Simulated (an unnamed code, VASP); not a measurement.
# Cross-check of SnCl2 between VASP and the unnamed code, part 2 of 2

One calculation is typed for both programs; each brings its own data sets. How far apart do they land? The cell is generated by rule, not measured, and may not be a known phase. The two relaxations start from unlike cells of this crystal (the structure described is the unnamed code's start), so only their ends are compared.

VASP 6.6.1 and the unnamed code.

So far: The structure; VASP: relaxation of cell and atoms, PBEsol.

The structure was built from a prototype and need not be the compound's stable phase.

## (3) the unnamed code: relaxation of cell and atoms, PBEsol

Level of this step: the unnamed code beside VASP: Kohn-Sham DFT, plane waves, PBEsol (unnamed code).

The unnamed code runs on its default PAW (the set named soft_2) files.

Its own start cell and the same functional and mesh now go to the unnamed code, which takes its cutoff from its data sets.

Input file input.yaml:

```yaml
crystal:
  lattice:
    - [0.0, 0.0, -6.1865969058]
    - [0.0, -7.282359718, 0.0]
    - [-6.3067085153, -3.6411798591, 0.0]
  atoms:
    - { symbol: Sn, position: [-0.0057335401, 0.666666812, 0.6666665213] }
    - { symbol: Sn, position: [2.074e-07, 0.3333333333, 0.3333333333] }
    - { symbol: Sn, position: [0.0057335406, -1.453e-07, 1.0000001453] }
    - { symbol: Cl, position: [0.7596865315, 0.2825952009, 0.6920345322] }
    - { symbol: Cl, position: [0.7596865289, 1.025367858, 0.2825952009] }
    - { symbol: Cl, position: [0.7596865302, 0.6920378613, 1.0253684263] }
    - { symbol: Cl, position: [0.2403134711, 0.6412988012, 0.3840714657] }
    - { symbol: Cl, position: [0.2403134685, 0.3840714657, 0.974632142] }
    - { symbol: Cl, position: [0.2403134698, -0.0253711872, 0.6412982328] }
kpoints:
  mp_grid: { grid: [4, 6, 6] }
hamiltonian:
  xc: pbesol
scf:
  occupations: { method: fixed }
output:
  forces: true
  stress: true
  eigenvalues: true
relax:
  adjacent_minimum: "off"
  f_tol: 0.002
  max_steps: 120
  cell: { stress_tol: 0.03 }
```

Run with:

```sh
dft run input.yaml --threads 4 --pin off --max-ram 7168MiB --backend cpu --events-out ev --progress --plain --runs-dir out
```

Numbers of over 12 decimals in the logs are rounded to 6 here.

What it wrote:

```text
Warning: the atoms were moved onto the symmetric positions of the space group found under crystal.symmetry.tolerance 1.0e-5 (fractional; no operation is sought that the atoms, as they stand in a round, miss by more than twice it, and no atom is moved by as much as it), and the run uses the moved positions. Before a round's move an operation carried an atom to 2.11e-5 Å from where it should land, the largest such dist [...]
Engine: dft, aarch64-unknown-linux-gnu
Pseudopotentials: kind: paw
Pseudopotential: Sn, paw, valence charge 14, recommended cutoff 420 eV (normal), Sn.paw
Pseudopotential: Cl, paw, valence charge 7, recommended cutoff 420 eV (normal), Cl.paw
Functional definition: PBEsol
  exchange = pbesol_x
  correlation = pbesol_c
Crystal: 9 atoms, lattice volume = 284.136 Å³
Basis set: ecut = 420 eV, 5541 PW (Γ), exchange–correlation on 90×100×100 points (8 copies of the dense FFT grid, shifted against one another)
Bands: 51, of which v1, the nominal top of the filled ones, is band 42 counted from 1 (41 counted from 0)
Symmetry: 6 space group operations
Space group: P-3 (ITA 147), of the structure as read, at distance tolerance 6.6e-5 Å
k-points: 30 of 144
Non-local potential: Sn, projectors of the file, l = 0: 2, l = 1: 2, l = 2: 2, l = 3: 2
Non-local potential: Cl, projectors of the file, l = 0: 2, l = 1: 2, l = 2: 2
PAW form: soft (Blöchl's): semilocal exchange-correlation on the pseudo side does not see the compensation charge
PAW frozen core: Sn, regenerated for the run's functional, and the local potential with it (the file was generated under x = pbe(κ = 0.804, μ = 0.219515), c = pbe(β = 0.066725))
PAW frozen core: Cl, regenerated for the run's functional, and the local potential with it (the file was generated under x = pbe(κ = 0.804, μ = 0.219515), c = pbe(β = 0.066725))
PAW one-centre angular grid: Sn, 590 points (default); XC on 64 Gauss nodes
PAW one-centre angular grid: Cl, 110 points (default); XC on 64 Gauss nodes
[...]
SCF 15 converged in 7 iterations: F = -24222.908970 eV  dr2 = 6.04e-11
relax step  15: F+E_penalty+E_count = -24222.90897039 eV  Δ(F+E_penalty+E_count) = -7.344e-5 eV  max|allowed force component| = 3.357e-3 eV/Å  Δτ_max = 0.0115 Å  P = +0.010 GPa  Ω = 239.090 Å³  energy of the carried Pulay correction = +4.767e-3 eV  (7 SCF iters, dr2 threshold 6.88e-10 eV, accepted)
[...]
relax step  16: F+E_penalty+E_count = -24222.90899294 eV  Δ(F+E_penalty+E_count) = -2.256e-5 eV  max|allowed force component| = 6.336e-4 eV/Å  Δτ_max = 0.0029 Å  P = +0.002 GPa  Ω = 239.102 Å³  energy of the carried Pulay correction = +4.766e-3 eV  (5 SCF iters, dr2 threshold 7.05e-10 eV, accepted)
[...]
relax step  17: F+E_penalty+E_count = -24222.90753715 eV  Δ(F+E_penalty+E_count) = +1.456e-3 eV  max|allowed force component| = 1.077e-3 eV/Å  Δτ_max = 0.0000 Å  P = -0.002 GPa  Ω = 239.102 Å³  stress off target by 1.08e-2 GPa  SCF on the basis re-selected at this cell (its energy is not comparable with the rows above)  (5 SCF iters)
basis re-selected at this cell: Δ(F+E_penalty+E_count) = +1.456e-3 eV, ΔP = -0.004 GPa vs the last step (what re-selecting the basis moved, of the pressure what is left beyond the Pulay correction that the steps carried, after the strain that the cell walked since its last selection, with what the two solves' SCF thresholds leave and, on support functions, any second-order correction that the steps lacked; it is no measure of the basis error at this ecutwfc). The dense FFT grid was sized anew with the basis: this SCF ran on 36×50×50 points, the steps before it on 45×50×50, so part of this shift can come from that change (see relax.cell in the input reference). [rest of the remark cut]
SCF converged after 5 iterations
Free energy (F): -24222.907537 eV
Harris-Foulkes:  -24222.907537 eV  (|F-HF|=1.46e-11)
Internal energy: -24222.907537 eV  (E = F + TS)
E sigma→0 (E₀):  -24222.907537 eV
Fermi energy:    4.477531 eV
--- Per-component energies (eV) ---
  E_band       = -521.315673
  E_kinetic    = 1516.630141
  E_local      = -4803.706982  (includes V_loc(G=0)·N_el)
  E_nonlocal   = 79.728249
  E_hartree    = 2362.814804
  E_xc         = -1774.824008
  E_vxc        = -1018.695229  (∫ρ·V_xc dr)
  E_paw        = -16029.456305  (= ΣΔE_a)
  E_vpaw       = -1020.901920  (= ΣTr[D̂ρ^β])
  E_aug_tail   = 0.000564  (compensation charges beyond the density's cutoff)
  E_ewald      = -5575.419111
  E_core_change = 1.325112  (= ΣΔE_core)
  E_smearing   = -0.000000  (= −TS)
  E_closure    = 0.000000  (closes the sum)
  Σ components = -24222.907537   (vs F -24222.907537, Δ=0.00e0)
--- Forces (eV/Å), atoms counted from 1 ---
  atom   1  Sn     0.00000000    -0.00000000     0.00107696
  atom   2  Sn     0.00000000     0.00000000     0.00000000
  atom   3  Sn    -0.00000000     0.00000000    -0.00107696
  atom   4  Cl     0.00052664     0.00033392     0.00083299
  atom   5  Cl     0.00002586    -0.00062304     0.00083299
  atom   6  Cl    -0.00055250     0.00028912     0.00083299
  atom   7  Cl    -0.00002586     0.00062304    -0.00083299
  atom   8  Cl    -0.00052664    -0.00033392    -0.00083299
  atom   9  Cl     0.00055250    -0.00028912    -0.00083299
  max |Σ_I F_I| component: 2.71e-19 eV/Å
--- Stress (GPa, compression-positive) ---
        0.001801      -0.000000       0.000000
        0.000000       0.001801       0.000000
        0.000000       0.000000      -0.010843
  P = ⅓ Tr σ = -0.0024 GPa (-0.024 kbar)
--- Band table (eV; the first three rows and the last of 30) ---
  k-point 0: bands = [... 38 lower, 2.7411, 2.7708, 4.0233, 4.3230, 7.3863, 8.2079, 8.2079, 8.8789, ... 5 higher]
  k-point 1: bands = [... 38 lower, 2.8443, 3.2952, 4.0234, 4.2776, 7.5111, 8.0694, 8.2522, 8.7062, ... 5 higher]
  k-point 2: bands = [... 38 lower, 2.9423, 3.8117, 3.9875, 4.2567, 7.7650, 7.8649, 8.2284, 8.4229, ... 5 higher]
  k-point 29: bands = [... 38 lower, 2.9817, 3.8602, 3.8602, 4.2268, 7.2426, 8.2312, 8.2312, 8.9978, ... 5 higher]
--- Relaxed structure (16 steps of the walk, 15 accepted, 1 SCFs on fresh bases) ---
  F+E_penalty+E_count = -24222.90753715 eV   max|allowed force component| = 1.077e-3 eV/Å   (the final SCF, on the basis selected at the relaxed cell)
  cell:  # Å, volume = 239.1024 Å³
    - [0, 0, -4.940989]
    - [5.926341510500819e-11, -7.475147, 0]
    - [-6.473667, -3.737574, 0]
  atoms:
    - { symbol: Sn, position: [-0.108130, 0.666667, 0.666667] }
    - { symbol: Sn, position: [-1.557779307599702e-19, 0.333333, 0.333333] }
    - { symbol: Sn, position: [0.108130, 0, 1.000000] }
    - { symbol: Cl, position: [0.749876, 0.247654, 0.711353] }
    - { symbol: Cl, position: [0.749876, 1.040993, 0.247654] }
    - { symbol: Cl, position: [0.749876, 0.711353, 1.040993] }
    - { symbol: Cl, position: [0.250124, 0.625674, 0.419013] }
    - { symbol: Cl, position: [0.250124, 0.419013, 0.955313] }
    - { symbol: Cl, position: [0.250124, -0.044687, 0.625674] }
```

Elapsed: 1.8 min, on 4 threads of Arm Neoverse V2, shared host.

## (4) Comparison

Known differences besides the potentials themselves: fixed occupations in the unnamed code, narrow Gaussian smearing in VASP; the cutoff is 420 eV in the unnamed code and 500 eV in VASP; the unnamed code makes its cores anew for this functional, VASP keeps those of its PBE data sets; the unnamed code adds a Pulay correction to the stress that steers its cell, VASP none. Total energies have different zeros and are not compared.

Both answers:

| quantity | unnamed code | VASP | difference |
| --- | --- | --- | --- |
| volume (Å³) | 239.10 | 235.87 | +1.37 % |
| edge a after relaxation, in the typed setting (Å) | 4.941 | 4.872 | +1.42 % |
| edge b after relaxation, in the typed setting (Å) | 7.475 | 7.477 | -0.02 % |

## (5) Results

| Property | Result |
| --- | --- |
| difference in edge a after relaxation, in the typed setting (relaxation of cell and atoms, PBEsol) | 1.4 % |

The difference in edge a after relaxation, in the typed setting is 1.4 % (relaxation of cell and atoms, PBEsol), beyond the 1.2 % picked in this series as the mark of a large difference, as far as the stopping tolerances let one tell. What causes the difference of the relaxation of cell and atoms, PBEsol pair stays open here. Such differences can come from data sets, numerical settings and the points named under the comparisons, not from the functional's error against experiment.

[Lines on the potential files, build, host, timing and source positions are cut from VASP's logs without a mark.]

[Logs are printed without paths, hosts, clocks, repeated set-up lines and the standing remarks that a program may print on its own settings, such as how far it seeks lower states.]

[Hosts, paths, dates, database ids (printed as entryN), source tags and the programs' standing remarks are cut or masked in the printed files.]

[VASP runs that did not converge can be left out without a line of their own.]
